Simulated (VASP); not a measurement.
Input:

```
HgSe
1.0
    0.00000     3.13465     3.13465
    3.13465     0.00000     3.13465
    3.13465     3.13465     0.00000
Hg Se
1 1
Direct
  0.00000   0.00000   0.00000
  0.25000   0.25000   0.25000
```

Computed with PBE GGA, VASP's PBE PAW potentials (set 64) (plane waves; VASP). Run with 480 eV cut-off, 10×10×10 Γ-centred mesh, first-order Methfessel-Paxton smearing of 0.10 eV, potentials Hg Se.

Each row applies one change to this cell, which was relaxed at other settings and keeps the small stress of the first row; at a fixed cut-off the stress holds a Pulay part, so it need not integrate to ΔE exactly. Stress is in GPa, positive when the cell is compressed.

```
change                                    ΔE (meV/atom)         σxx         σyy         σzz  largest shear component, with its sign (GPa)
----------------------------------------  -------------  ----------  ----------  ----------  --------------------------------------------
none                                                0.0        0.01        0.01        0.01                                          0.00
uniaxial strain of +1.5 % along z                   1.0       -0.53       -0.53       -0.75                                          0.00
biaxial strain of -3.0 % in the xy plane           17.3        3.14        3.14        2.77                                          0.00
uniaxial strain of -2.0 % along y            (withheld)  (withheld)  (withheld)  (withheld)                                    (withheld)
uniaxial strain of -1.5 % along x                   1.3        0.81        0.61        0.61                                          0.00
biaxial strain of +4.0 % in the xz plane     (withheld)  (withheld)  (withheld)  (withheld)                                    (withheld)
```

Task: Fill in the missing entries.

Result: 
- uniaxial strain of -2.0 % along y, ΔE (meV/atom): 2.2
- uniaxial strain of -2.0 % along y, σxx: 0.82
- uniaxial strain of -2.0 % along y, σyy: 1.09
- uniaxial strain of -2.0 % along y, σzz: 0.82
- uniaxial strain of -2.0 % along y, largest shear component, with its sign (GPa): 0.00
- biaxial strain of +4.0 % in the xz plane, ΔE (meV/atom): 24.4
- biaxial strain of +4.0 % in the xz plane, σxx: -2.95
- biaxial strain of +4.0 % in the xz plane, σyy: -2.33
- biaxial strain of +4.0 % in the xz plane, σzz: -2.95
- biaxial strain of +4.0 % in the xz plane, largest shear component, with its sign (GPa): 0.00

Failed runs are left out, and for metals the shear rows, which the mesh's noise covers.

The compound is HgSe in the zinc blende structure.
